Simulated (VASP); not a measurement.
# B9BrN9 in VASP: single point with PBE

Aim: the single point of B9BrN9 with PBE.

Everything below comes from runs of VASP 6.6.1. Logs are shortened: lines on timing, memory, paths and dates and some standing lists are left out, and cuts for length are marked.

### Step 1. The cell of the first run

The cell holds a slab with vacuum, 19 atoms: a = 7.530 Å, b = 7.530 Å, c = 12.000 Å, α = 90.00°, β = 90.00°, γ = 120.00°.

### Step 2. Single point, PBE, collinear spin

INCAR

```
PREC     = Accurate       # precision mode
ENCUT    = 520            # plane-wave cutoff, eV
EDIFF    = 1E-7           # SCF threshold, eV
ISMEAR   = 0              # smearing method
SIGMA    = 0.02           # smearing width, eV
LREAL    = Auto         
LASPH    = T              # aspherical terms in the spheres
NELM     = 150            # most SCF steps
ALGO     = Normal         # electronic algorithm
ISIF     = 2              # what is computed and relaxed
LWAVE    = F              # write WAVECAR
LCHARG   = F              # write CHGCAR
ISPIN    = 2              # spin polarisation
MAGMOM   = 0 0 0 0 0 0 0 0 0 0 0.13 0 0 0 0 0 0 0 0.54 # initial moments
LORBIT   = 11             # projections on sites
GGA      = PE             # functional
NBANDS   = 58             # bands
```

KPOINTS

```
Automatic mesh
0
Gamma
  2 2 1
```

POSCAR

```
B9BrN9
1.0
    7.5300000000      0.0000000000      0.0000000000
   -3.7650000000      6.5211710000      0.0000000000
    0.0000000000      0.0000000000     12.0000000000
B N Br
9 9 1
Direct
   -0.0097741921     -0.0025032314      0.0792475833
   -0.0098753432      0.3307560866      0.0782586667
   -0.0117886200      0.6630493204      0.0818710833
    0.3246008071     -0.0005380935      0.0821546667
    0.3238135283      0.3307872160      0.0780585000
    0.3248184338      0.6631595767      0.0826612500
    0.6569388216     -0.0025884922      0.0789904167
    0.6569184449      0.3309468499      0.0784472500
    0.6568819627      0.6640940714      0.0783425833
    0.2125737487      0.1086702066      0.0791845000
    0.2125474847      0.4416864701      0.0776076667
    0.2125012291      0.7752141448      0.0855005833
    0.5458308049      0.1086902950      0.0791032500
    0.5458310009      0.4419459327      0.0783337500
    0.5459784613      0.7752211988      0.0783295000
    0.8791606089      0.1085939933      0.0782498333
    0.8790139573      0.4418520845      0.0779932500
    0.8790656418      0.7751963566      0.0791223333
    0.2186594857      0.6942929422      0.3210427500
```

Potentials or basis: VASP PAW PBE potentials, release 64 (B, N, Br).

On the command line:

```
$ cat potpaw_PBE.64/B/POTCAR potpaw_PBE.64/N/POTCAR potpaw_PBE.64/Br/POTCAR > POTCAR
$ mpirun -np 1 vasp_std > vasp.out
```

OUTCAR:

```text
PREC = Accurate
   ENCUT = 520
   EDIFF = 1E-7
   ISMEAR = 0
   LREAL = Auto
   LASPH = T
   NELM = 150
   ISIF = 2
   ISPIN = 2
   LORBIT = 11
   GGA = PE

 ion  position               nearest neighbor table
   1  0.990  0.997  0.079-  16 1.45  18 1.45  10 1.45
   2  0.990  0.331  0.078-  16 1.45  17 1.45  11 1.45
   3  0.988  0.663  0.082-  17 1.44  18 1.44  12 1.46
   4  0.325  0.999  0.082-  13 1.44  10 1.44  12 1.46
   5  0.324  0.331  0.078-  14 1.45  10 1.45  11 1.45
   6  0.325  0.663  0.083-  15 1.44  11 1.45  12 1.46
[... 10 lines left out ...]
  17  0.879  0.442  0.078-   3 1.44   8 1.45   2 1.45
  18  0.879  0.775  0.079-   3 1.44   9 1.45   1 1.45
  19  0.219  0.694  0.321-

  LATTYP: Found a hexagonal cell.
 ALAT       =     7.5300000000
 C/A-ratio  =     1.5936254980

  Lattice vectors:

 A1 = (   7.5300000000,   0.0000000000,   0.0000000000)
 A2 = (  -3.7650000000,   6.5211710000,   0.0000000000)
 A3 = (   0.0000000000,   0.0000000000,  12.0000000000)

Analysis of symmetry for initial positions (statically):
=====================================================================
 Subroutine PRICEL returns:
 Original cell was already a primitive cell.

 Routine SETGRP: Setting up the symmetry group for a
 hexagonal supercell.

 Subroutine GETGRP returns: Found  1 space group operations
 (whereof  1 operations were pure point group operations)
 out of a pool of 24 trial point group operations.

The static configuration has the point symmetry C_1 .

Analysis of symmetry for dynamics (positions and initial velocities):
=====================================================================
 Subroutine PRICEL returns:
 Original cell was already a primitive cell.

 Routine SETGRP: Setting up the symmetry group for a
 hexagonal supercell.

 Subroutine GETGRP returns: Found  1 space group operations
 (whereof  1 operations were pure point group operations)
 out of a pool of 24 trial point group operations.

The dynamic configuration has the point symmetry C_1 .

Analysis of structural, dynamic, and magnetic symmetry:
=====================================================================
 Subroutine PRICEL returns:
[... 153 lines left out ...]
 spin polarized calculation
 Gauss-broadening in eV      SIGMA  =   0.02
  energy-cutoff  :      520.00
  volume of cell :      589.25
 maximum number of plane-waves:     15874
   NGX = 29   NGY = 29   NGZ = 45

 number of electron      78.9999994 magnetization       1.0000009

 Free energy of the ion-electron system (eV)
  ---------------------------------------------------
  ext. energy  EPLUGINS =         0.00000000
  ---------------------------------------------------
  free energy    TOTEN  =      -158.95985854 eV

  energy without entropy =     -158.95985854  energy(sigma->0) =     -158.95985854

 E-fermi :  -3.5432     XC(G=0):  -4.1329

 val. band max:       -3.6536964707   @ k =   0.0000   0.0000   0.0000
 cond. band min:      -3.3612159800   @ k =   0.5000   0.5000   0.0000
 fundamental gap:      0.2924804908
 Fermi energy:        -3.5432334763

 spin component 1

 k-point     1 :       0.0000    0.0000    0.0000
  band No.  band energies     occupation
      1     -21.3815      1.00000
      2     -19.6599      1.00000
      3     -19.4322      1.00000
      4     -19.4229      1.00000
      5     -19.4003      1.00000
      6     -19.3943      1.00000
[... 205 lines left out ...]
     50       3.7377      0.00000
     51       3.8927      0.00000
 Fermi energy:        -3.5432334763

 spin component 2

 k-point     1 :       0.0000    0.0000    0.0000
  band No.  band energies     occupation
      1     -21.3464      1.00000
      2     -19.5044      1.00000
      3     -19.4235      1.00000
      4     -19.4137      1.00000
      5     -19.3956      1.00000
      6     -19.3796      1.00000
[... 205 lines left out ...]
     50       3.8460      0.00000
     51       3.9371      0.00000
 [bands above 51 left out]

------------------------ aborting loop because EDIFF is reached ----------------------------------------

  FORCE on cell =-STRESS in cart. coord.  units (eV):
  Direction    XX          YY          ZZ          XY          YZ          ZX
  --------------------------------------------------------------------------------------
  -------------------------------------------------------------------------------------
  Total        1.1430531      1.1806578     -0.2364469      0.0237089      0.3673253     -0.1973693
  in kB        3.1079582      3.2102053     -0.6428985      0.0644645      0.9987566     -0.5366465
  external PRESSURE =       1.8917550 kB  Pullay stress =       0.0000000 kB

 VOLUME and BASIS-vectors are now :
 -----------------------------------------------------------------------------
  energy-cutoff  :      520.00
  volume of cell :      589.25
      direct lattice vectors                 reciprocal lattice vectors
     7.530000000  0.000000000  0.000000000     0.132802125  0.076673346  0.000000000
    -3.765000000  6.521171000  0.000000000     0.000000000  0.153346692  0.000000000
     0.000000000  0.000000000 12.000000000     0.000000000  0.000000000  0.083333333

 POSITION                                       TOTAL-FORCE (eV/Angst)
 -----------------------------------------------------------------------------------
      3.70082      6.50485      0.95097        -0.020555      0.008545      0.002233
      6.21034      2.15692      0.93910         0.121605      0.073904      0.017886
      4.94485      4.32386      0.98245        -0.031943     -0.035900     -0.015788
     -1.31873      6.51766      0.98586         0.001612      0.023899      0.001523
      1.19290      2.15712      0.93670        -0.121559      0.086743      0.032740
     -0.05091      4.32458      0.99194         0.058438     -0.141833     -0.075483
[... 11 lines left out ...]
      3.70075      5.05519      0.94947         0.034368     -0.007324      0.006540
     -0.96751      4.52760      3.85251        -0.070753      0.126062     -0.013571
 -----------------------------------------------------------------------------------
    total drift:                               -0.007111     -0.005180     -0.001667

  FREE ENERGIE OF THE ION-ELECTRON SYSTEM (eV)
  ---------------------------------------------------
  free  energy   TOTEN  =      -158.9598585360 eV

  energy  without entropy=     -158.9598585360  energy(sigma->0) =     -158.95985854

 total charge

# of ion       s       p       d       tot
------------------------------------------
    1        0.740   1.414   0.000   2.154
    2        0.740   1.414   0.000   2.154
    3        0.740   1.413   0.000   2.154
    4        0.741   1.415   0.000   2.156
    5        0.741   1.418   0.000   2.160
    6        0.740   1.408   0.000   2.148
[... 11 lines left out ...]
   18        1.225   2.792   0.000   4.016
   19        1.624   3.107   0.003   4.735
--------------------------------------------------
tot         19.319  40.905   0.003  60.227

 magnetization (x)

# of ion       s       p       d       tot
------------------------------------------
    1       -0.000   0.000   0.000   0.000
    2       -0.000  -0.000   0.000  -0.000
    3       -0.001  -0.001   0.000  -0.002
    4       -0.001  -0.001   0.000  -0.002
    5       -0.000  -0.001   0.000  -0.001
    6       -0.001  -0.001   0.000  -0.001
[... 11 lines left out ...]
   18        0.000   0.005   0.000   0.005
   19        0.018   0.494   0.001   0.513
--------------------------------------------------
tot          0.023   0.676   0.001   0.700
```

Wall time 26 min (1 thread of AMD EPYC 9R45, shared host); peak memory 0.89 GiB.

What came out:

| Quantity | Value |
| --- | --- |
| Free energy | -158.9599 eV |
| Largest force | 0.171 eV/Å |
| Band gap on the k mesh | 0.29 eV (least direct gap 0.39 eV) |
| Net moment | 1.00 μB per cell |
| Site moments | B +0.00, -0.00 (each value once); N +0.01, +0.00, +0.15 (each value once); Br +0.51 μB |
| Valence electrons inside the program's atomic spheres | B 2.15, 2.16 (each value once); N 4.02, 3.97, 4.01 (each value once); Br 4.74 |

Forces in eV/Å, atoms in the order of the input:
```
B   -0.021  0.009  0.002
B    0.122  0.074  0.018
B   -0.032 -0.036 -0.016
B    0.002  0.024  0.002
B   -0.122  0.087  0.033
B    0.058 -0.142 -0.075
B    0.019 -0.042 -0.001
B    0.001  0.022 -0.003
B   -0.033  0.003  0.023
N    0.040 -0.060  0.004
N    0.004 -0.058 -0.060
N   -0.046  0.038  0.083
N   -0.019 -0.022  0.013
N    0.049 -0.019 -0.016
N    0.040  0.041  0.012
N    0.000 -0.042 -0.007
N   -0.026  0.005 -0.004
N    0.034 -0.007  0.007
Br  -0.071  0.126 -0.014
```

Caveat: the k points lie up to 0.48 Å⁻¹ apart.
